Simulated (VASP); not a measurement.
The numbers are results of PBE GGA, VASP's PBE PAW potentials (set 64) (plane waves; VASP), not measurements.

The input files of a VASP run:

### INCAR
```
ALGO=Normal
AMIX=0.6
BMIX=3.0
EDIFF=1E-6
ENCUT=400
GGA=PE
IMIX=1
ISIF=2
ISMEAR=0
LASPH=T
LCHARG=F
LMAXMIX=4
LREAL=F
LWAVE=F
NELM=100
PREC=Accurate
SIGMA=0.05
SYSTEM=Ca(ZnP)2
```

### POSCAR
```
Ca(ZnP)2
1
    4.0154300000     0.0000000000     0.0000000000
   -2.0077150000     3.4774640000     0.0000000000
    0.0000000000     0.0000000000     6.8128800000
Ca Zn P
1 2 2
Direct
  0.0000000000   0.0000000000   0.0000000000
  0.3333330000   0.6666670000   0.6332800000
  0.6666670000   0.3333330000   0.3667200000
  0.6666670000   0.3333330000   0.7362500000
  0.3333330000   0.6666670000   0.2637500000
```

### KPOINTS
```
Automatic mesh
0
Gamma
6 6 3
0 0 0
```

POTCAR, in this order: Ca_sv Zn P (PBE.64 set). Program: vasp_std.

Output

File OUTCAR:
```
 ion  position               nearest neighbor table
   1  0.000  0.000  0.000-   4 2.93   5 2.93   5 2.93   4 2.93   4 2.93   5 2.93
   2  0.333  0.667  0.633-   4 2.42   4 2.42   4 2.42   5 2.52   3 2.94   3 2.94   3 2.94
   3  0.667  0.333  0.367-   5 2.42   5 2.42   5 2.42   4 2.52   2 2.94   2 2.94   2 2.94
   4  0.667  0.333  0.736-   2 2.42   2 2.42   2 2.42   3 2.52   1 2.93   1 2.93   1 2.93
   5  0.333  0.667  0.264-   3 2.42   3 2.42   3 2.42   2 2.52   1 2.93   1 2.93   1 2.93
  LATTYP: Found a hexagonal cell.
 ALAT       =     4.0154300000
 C/A-ratio  =     1.6966750759
 Subroutine PRICEL returns:
 Original cell was already a primitive cell.
 Subroutine GETGRP returns: Found 12 space group operations
The static configuration has the point symmetry D_3d.
The dynamic configuration has the point symmetry D_3d.
 Subroutine INISYM returns: Found 12 space group operations
 Subroutine IBZKPT returns following result:
 Found     17 irreducible k-points:

 Following reciprocal coordinates:
            Coordinates               Weight
  0.000000  0.000000  0.000000      1.000000
  0.166667  0.000000  0.000000      6.000000
  0.333333  0.000000  0.000000      6.000000
  0.500000 -0.000000  0.000000      3.000000
  0.166667  0.166667  0.000000      6.000000
...
```

OSZICAR:
```
       N       E                     dE             d eps       ncg     rms          rms(c)
DAV:   1     0.273509799787E+03    0.27351E+03   -0.18157E+04   884   0.164E+03
DAV:   2     0.807751691429E+00   -0.27270E+03   -0.26860E+03   894   0.370E+02
DAV:   3    -0.192279050695E+02   -0.20036E+02   -0.19839E+02  1108   0.106E+02
DAV:   4    -0.198843122133E+02   -0.65641E+00   -0.65539E+00  1464   0.153E+01
DAV:   5    -0.198944340240E+02   -0.10122E-01   -0.10114E-01  1286   0.182E+00    0.849E+00
DAV:   6    -0.188780143852E+02    0.10164E+01   -0.42122E+00  1114   0.465E+01    0.591E+00
DAV:   7    -0.186079984480E+02    0.27002E+00   -0.16950E+00  1006   0.127E+01    0.241E+00
DAV:   8    -0.185101427528E+02    0.97856E-01   -0.17647E-01  1220   0.587E+00    0.140E+00
DAV:   9    -0.184688720068E+02    0.41271E-01   -0.75192E-02  1048   0.169E+00    0.816E-01
DAV:  10    -0.184504569627E+02    0.18415E-01   -0.15619E-02  1464   0.943E-01    0.539E-01
DAV:  11    -0.184413034617E+02    0.91535E-02   -0.92861E-03  1142   0.686E-01    0.382E-01
DAV:  12    -0.184366431219E+02    0.46603E-02   -0.49261E-03  1126   0.441E-01    0.285E-01
DAV:  13    -0.184341061619E+02    0.25370E-02   -0.22156E-03  1236   0.309E-01    0.219E-01
DAV:  14    -0.184326949624E+02    0.14112E-02   -0.14734E-03  1120   0.218E-01    0.172E-01
DAV:  15    -0.184319153007E+02    0.77966E-03   -0.81966E-04  1180   0.159E-01    0.137E-01
DAV:  16    -0.184314884119E+02    0.42689E-03   -0.53440E-04  1174   0.117E-01    0.112E-01
DAV:  17    -0.184312598445E+02    0.22857E-03   -0.32502E-04  1214   0.887E-02    0.915E-02
DAV:  18    -0.184311419080E+02    0.11794E-03   -0.22103E-04  1116   0.698E-02    0.757E-02
DAV:  19    -0.184310857742E+02    0.56134E-04   -0.13976E-04  1172   0.545E-02    0.629E-02
DAV:  20    -0.184310626803E+02    0.23094E-04   -0.97372E-05  1116   0.443E-02    0.524E-02
DAV:  21    -0.184310567975E+02    0.58828E-05   -0.63128E-05  1130   0.354E-02    0.439E-02
DAV:  22    -0.184310591278E+02   -0.23303E-05   -0.46258E-05  1164   0.297E-02    0.368E-02
DAV:  23    -0.184310648269E+02   -0.56991E-05   -0.30141E-05  1132   0.241E-02    0.309E-02
DAV:  24    -0.184310713918E+02   -0.65650E-05   -0.22547E-05  1122   0.206E-02    0.260E-02
DAV:  25    -0.184310776419E+02   -0.62501E-05   -0.14567E-05   982   0.168E-02    0.218E-02
DAV:  26    -0.184310830345E+02   -0.53926E-05   -0.10951E-05   948   0.144E-02    0.184E-02
DAV:  27    -0.184310875037E+02   -0.44692E-05   -0.73841E-06   888   0.122E-02    0.155E-02
DAV:  28    -0.184310910719E+02   -0.35682E-05   -0.55089E-06   832   0.110E-02    0.131E-02
DAV:  29    -0.184310938377E+02   -0.27658E-05   -0.37931E-06   834   0.987E-03    0.110E-02
DAV:  30    -0.184310959763E+02   -0.21385E-05   -0.29539E-06   778   0.901E-03    0.930E-03
DAV:  31    -0.184310975689E+02   -0.15926E-05   -0.19673E-06   766   0.842E-03    0.784E-03
DAV:  32    -0.184310987886E+02   -0.12198E-05   -0.15876E-06   694   0.733E-03    0.662E-03
DAV:  33    -0.184310996711E+02   -0.88248E-06   -0.10439E-06   668   0.687E-03
   1 F= -.18431100E+02 E0= -.18431100E+02  d E =-.511828E-11
```

### OUTCAR
```
------------------------ aborting loop because EDIFF is reached ----------------------------------------
  FORCE on cell =-STRESS in cart. coord.  units (eV):
  Direction    XX          YY          ZZ          XY          YZ          ZX
  --------------------------------------------------------------------------------------
  Total        0.8960062      0.8960060      0.7191392     -0.0000000      0.0000000      0.0000000
  in kB       15.0902395     15.0902362     12.1115048     -0.0000000      0.0000000      0.0000000
  external PRESSURE =      14.0973268 kB  Pullay stress =       0.0000000 kB
  volume of cell :       95.13
      direct lattice vectors                 reciprocal lattice vectors
     4.015430000  0.000000000  0.000000000     0.249039331  0.143782941  0.000000000
    -2.007715000  3.477464000  0.000000000     0.000000000  0.287565881  0.000000000
     0.000000000  0.000000000  6.812880000     0.000000000  0.000000000  0.146780803
 POSITION                                       TOTAL-FORCE (eV/Angst)
 -----------------------------------------------------------------------------------
      0.00000      0.00000      0.00000         0.000000      0.000000     -0.000000
     -0.00000      2.31831      4.31446         0.000000      0.000000      0.019293
      2.00772      1.15915      2.49842        -0.000000     -0.000000     -0.019293
      2.00772      1.15915      5.01598        -0.000000      0.000000      0.174420
     -0.00000      2.31831      1.79690         0.000000     -0.000000     -0.174420
 -----------------------------------------------------------------------------------
    total drift:                                0.000000      0.000000      0.000000
  FREE ENERGIE OF THE ION-ELECTRON SYSTEM (eV)
  ---------------------------------------------------
  free  energy   TOTEN  =       -18.4310996711 eV

  energy  without entropy=      -18.4310996711  energy(sigma->0) =      -18.43109967
```
(Selected blocks of OUTCAR.)

The structure comes from a computed database's CaZn2P2 entry (P-3m1); how it stands against other phases isn't given here. The cell was not relaxed at this level. The run is one of a series of settings (AMIX = 0.6, BMIX = 3.0, IMIX = 1 against the base run), some of them coarse on purpose.
